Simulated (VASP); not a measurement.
VASP runs on KCoF3 (space group Pm-3m) share one base input (LDA (Ceperley-Alder, Perdew-Zunger), plane waves, VASP's LDA PAW potentials (set 64)) and change the settings named in each case.

File POSCAR:
```
KCoF3
1
    4.0710000000     0.0000000000     0.0000000000
    0.0000000000     4.0710000000     0.0000000000
    0.0000000000     0.0000000000     4.0710000000
K F Co
1 3 1
Direct
  0.0000000000   0.0000000000   0.0000000000
  0.0000000000   0.5000000000   0.5000000000
  0.5000000000   0.0000000000   0.5000000000
  0.5000000000   0.5000000000   0.0000000000
  0.5000000000   0.5000000000   0.5000000000
```

File KPOINTS:
```
Automatic mesh
0
Gamma
8 8 8
0 0 0
```

**INCAR**
```
# general
SYSTEM  = KCoF3
PREC    = Accurate
ENCUT   = 400
LREAL   = .False.
LASPH   = .True.

# electronic loop
EDIFF   = 1E-6
NELM    = 100
ALGO    = Normal
LMAXMIX = 4

# smearing
ISMEAR  = 0
SIGMA   = 0.1

# spin
ISPIN   = 2
MAGMOM  = 0.0 0.0 0.0 0.0 3.0

# ions
ISIF    = 2

# output
LWAVE   = .False.
LCHARG  = .False.
LORBIT  = 11
```

POTCAR, in this order: K_sv F Co (LDA.64 set). Program: vasp_std.

```
change                                                                        E(σ→0) (eV/atom)  pressure (GPa)  −TS (eV)
----------------------------------------------------------------------------  ----------------  --------------  --------
base run                                                                               -5.3893          -15.37   -0.0286
GGA = PS, POTCAR K_sv F Co (PBE.64 set)                                                -5.0960               ?         ?
KPOINTS 2×2×2 Γ-centred mesh                                                           -5.3881          -15.33   -0.0267
LDAU = .TRUE., LDAUJ = 0 0 0, LDAUL = -1 -1 2, LDAUTYPE = 2, LDAUU = 0 0 3.0           -5.0955               ?   -0.0286
```

Some entries are withheld; supply them.

- LDAU = .TRUE., LDAUJ = 0 0 0, LDAUL = -1 -1 2, LDAUTYPE = 2, LDAUU = 0 0 3.0, pressure (GPa): -15.68
- GGA = PS, POTCAR K_sv F Co (PBE.64 set), pressure (GPa): -10.70
- GGA = PS, POTCAR K_sv F Co (PBE.64 set), −TS (eV): -0.0288

Energies of different potentials or functionals have different zeros.  All runs are ferromagnetic, with one Co per cell, while KCoF3 orders antiferromagnetically. The sizeable −TS shows partly filled levels at the Fermi energy, also with U: the cubic symmetry keeps the minority-spin t2g shell of Co evenly and partly filled. Real KCoF3 is an insulator, and states with broken orbital symmetry, which can lie lower with U, were not tried. At 400 eV the pressure can carry a Pulay error.

Left out are runs that ran out of time, are held back, or changed the cell or the kind of run, fixed moments of cells without a moment, rows past the twelfth, gaps on odd meshes, pressures of charged cells and columns that move by less than the noise.

The structure comes from a measured KCoF3 entry of the Crystallography Open Database, whose conditions weren't checked. The cell was not relaxed at this level.
